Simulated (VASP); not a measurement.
Method: r2SCAN meta-GGA, VASP's PBE PAW potentials (set 64) (plane waves; VASP).

Input for VASP

File KPOINTS:
```
Regular mesh
0
G
  9 9 9
```

POSCAR:
```
MgSe
2.7324060
  0.0000000000   1.0000000875   1.0000000875
  1.0000000875   0.0000000000   1.0000000875
  1.0000000875   1.0000000875   0.0000000000
Mg Se
1 1
Cartesian
  1.0000000875   1.0000000875   0.0000000000
  1.0000000875   1.0000000875   1.0000000875
```

**KPOINTS_OPT**
```
k-points along high-symmetry lines
10
Line-mode
Reciprocal
  0.000000   0.000000   0.000000 ! GAMMA
  0.500000  -0.000000   0.500000 ! X

  0.500000  -0.000000   0.500000 ! X
  0.625000   0.250000   0.625000 ! U

  0.375000   0.375000   0.750000 ! K
  0.000000   0.000000   0.000000 ! GAMMA

  0.000000   0.000000   0.000000 ! GAMMA
  0.500000   0.500000   0.500000 ! L

  0.500000   0.500000   0.500000 ! L
  0.500000   0.250000   0.750000 ! W

  0.500000   0.250000   0.750000 ! W
  0.500000  -0.000000   0.500000 ! X
```

**INCAR**
```
# general
SYSTEM  = MgSe
PREC    = Accurate
ENCUT   = 400   # plane-wave cut-off (eV)
LREAL   = F
LASPH   = T   # aspherical one-centre terms

# electronic loop
EDIFF   = 1E-7   # SCF stop (eV)
NELM    = 100
ALGO    = Normal
LMAXMIX = 4
LMIXTAU = T

# smearing
ISMEAR  = -5

# functional
METAGGA = R2SCAN

# ions
ISIF    = 2   # forces and stress, cell fixed

# output
LWAVE   = F
LCHARG  = F
LORBIT  = 11   # lm-projected
NEDOS   = 601
```

POTCAR, in this order: Mg Se (PBE.64 set). Program: vasp_std.

Output of the run:

### OSZICAR
```
       N       E                     dE             d eps       ncg     rms          rms(c)
DAV:   1     0.464084569970E+01    0.46408E+01   -0.31050E+03   592   0.651E+02
DAV:   2    -0.219351655596E+02   -0.26576E+02   -0.26132E+02   720   0.941E+01
DAV:   3    -0.227230210260E+02   -0.78786E+00   -0.78786E+00   712   0.222E+01
DAV:   4    -0.227252157158E+02   -0.21947E-02   -0.21947E-02   824   0.138E+00
DAV:   5    -0.227252194267E+02   -0.37109E-05   -0.37109E-05   736   0.433E-02    0.340E+00
DAV:   6    -0.213439695135E+02    0.13812E+01   -0.10005E+00   672   0.679E+00    0.254E+00
DAV:   7    -0.211597081808E+02    0.18426E+00   -0.43932E-01   600   0.356E+00    0.779E-01
DAV:   8    -0.213285395449E+02   -0.16883E+00   -0.24319E-01   664   0.397E+00    0.651E-01
DAV:   9    -0.213141630460E+02    0.14376E-01   -0.52665E-02   576   0.210E+00    0.161E-01
DAV:  10    -0.213134252792E+02    0.73777E-03   -0.20025E-04   880   0.148E-01    0.166E-01
DAV:  11    -0.213733835728E+02   -0.59958E-01   -0.21942E-02   584   0.134E+00    0.139E-01
DAV:  12    -0.213769050873E+02   -0.35215E-02   -0.41437E-03   664   0.806E-01    0.125E-01
DAV:  13    -0.213782326696E+02   -0.13276E-02   -0.84419E-04   592   0.236E-01    0.160E-01
DAV:  14    -0.213782041072E+02    0.28562E-04   -0.39563E-04   568   0.151E-01    0.161E-01
DAV:  15    -0.213782438126E+02   -0.39705E-04   -0.20117E-05   656   0.476E-02    0.155E-01
DAV:  16    -0.213782427686E+02    0.10441E-05   -0.12369E-06   744   0.157E-02    0.145E-01
DAV:  17    -0.213782701759E+02   -0.27407E-04   -0.91898E-06   576   0.419E-02    0.122E-01
DAV:  18    -0.213782700134E+02    0.16257E-06   -0.19904E-06   592   0.177E-02    0.114E-01
DAV:  19    -0.213782909991E+02   -0.20986E-04   -0.11106E-05   592   0.422E-02    0.752E-02
DAV:  20    -0.213782901589E+02    0.84022E-06   -0.17280E-05   624   0.438E-02    0.357E-02
DAV:  21    -0.213782929410E+02   -0.27822E-05   -0.50288E-06   608   0.227E-02    0.158E-02
DAV:  22    -0.213782915643E+02    0.13767E-05   -0.70720E-07   584   0.923E-03    0.112E-02
DAV:  23    -0.213782917826E+02   -0.21822E-06   -0.19175E-06   576   0.121E-02    0.432E-03
DAV:  24    -0.213782894627E+02    0.23198E-05   -0.16589E-07   592   0.509E-03    0.176E-03
DAV:  25    -0.213782903014E+02   -0.83870E-06   -0.18085E-08   304   0.171E-03    0.103E-03
DAV:  26    -0.213782894910E+02    0.81049E-06   -0.61729E-09   304   0.107E-03    0.749E-05
DAV:  27    -0.213782898850E+02   -0.39402E-06   -0.24697E-09   304   0.604E-04    0.795E-06
DAV:  28    -0.213782897843E+02    0.10063E-06   -0.24843E-10   288   0.182E-04    0.113E-05
DAV:  29    -0.213782898403E+02   -0.55944E-07   -0.56968E-11   304   0.856E-05
   1 F= -.21378290E+02 E0= -.21378290E+02  d E =0.000000E+00
       N       E                     dE             ncg
       N       E                     dE             ncg
```

**OUTCAR**
```
------------------------ aborting loop because EDIFF is reached ----------------------------------------
  FORCE on cell =-STRESS in cart. coord.  units (eV):
  Direction    XX          YY          ZZ          XY          YZ          ZX
  --------------------------------------------------------------------------------------
  Total       -0.0140725     -0.0140725     -0.0140725     -0.0000000     -0.0000000      0.0000000
  in kB       -0.5526051     -0.5526051     -0.5526051     -0.0000000     -0.0000000      0.0000000
  external PRESSURE =      -0.5526051 kB  Pullay stress =       0.0000000 kB
  volume of cell :       40.80
      direct lattice vectors                 reciprocal lattice vectors
     0.000000000  2.732406239  2.732406239    -0.182988896  0.182988896  0.182988896
     2.732406239  0.000000000  2.732406239     0.182988896 -0.182988896  0.182988896
     2.732406239  2.732406239  0.000000000     0.182988896  0.182988896 -0.182988896
 POSITION                                       TOTAL-FORCE (eV/Angst)
 -----------------------------------------------------------------------------------
      0.00000      0.00000      0.00000        -0.000000     -0.000000     -0.000000
      2.73241      2.73241      2.73241         0.000000      0.000000      0.000000
 -----------------------------------------------------------------------------------
    total drift:                                0.000000      0.000000      0.000000
  FREE ENERGIE OF THE ION-ELECTRON SYSTEM (eV)
  ---------------------------------------------------
  free  energy   TOTEN  =       -21.3782898403 eV

  energy  without entropy=      -21.3782898403  energy(sigma->0) =      -21.37828984

 total charge

# of ion       s       p       d       tot
------------------------------------------
    1        0.127   0.115   0.031   0.273
    2        1.427   2.570   0.011   4.008
--------------------------------------------------
tot          1.553   2.686   0.042   4.281
```
(Selected blocks of OUTCAR.)

OUTCAR:
```
 val. band max:        2.9048836795   @ k =   0.0000   0.0000   0.0000

 cond. band min:       5.4813182495   @ k =   0.4444   0.4444   0.0000


 Fermi energy:         2.9096596599

 k-point     1 :       0.0000    0.0000    0.0000
  band No.  band energies     occupation
      1     -10.4392      2.00000
      2       2.9049      2.00000
      3       2.9049      2.00000
      4       2.9049      2.00000
      5       6.3467      0.00000
      6      10.9339      0.00000
      7      10.9339      0.00000
      8      10.9339      0.00000

 k-point     2 :       0.1111    0.0000    0.0000
  band No.  band energies     occupation
      1     -10.3312      2.00000
      2       1.9571      2.00000
      3       2.8220      2.00000
      4       2.8220      2.00000
      5       7.1100      0.00000
      6      10.6742      0.00000
      7      11.1436      0.00000
      8      11.1436      0.00000

 k-point     3 :       0.2222    0.0000    0.0000
  band No.  band energies     occupation
      1     -10.0343      2.00000
      2       0.3421      2.00000
      3       2.6294      2.00000
      4       2.6294      2.00000
      5       7.7557      0.00000
      6      10.7997      0.00000
      7      10.7997      0.00000
      8      11.1210      0.00000

 k-point     4 :       0.3333    0.0000    0.0000
  band No.  band energies     occupation
      1      -9.6429      2.00000
      2      -1.0729      2.00000
      3       2.4348      2.00000
      4       2.4348      2.00000
      5       7.6252      0.00000
      6      10.0673      0.00000
      7      10.0673      0.00000
      8      12.3865      0.00000

 k-point     5 :       0.4444    0.0000    0.0000
  band No.  band energies     occupation
      1      -9.3431      2.00000
      2      -1.9136      2.00000
      3       2.3189      2.00000
      4       2.3189      2.00000
      5       7.4449      0.00000
      6       9.6595      0.00000
      7       9.6595      0.00000
...
```

The compound is MgSe in the rock salt structure. It was relaxed first.
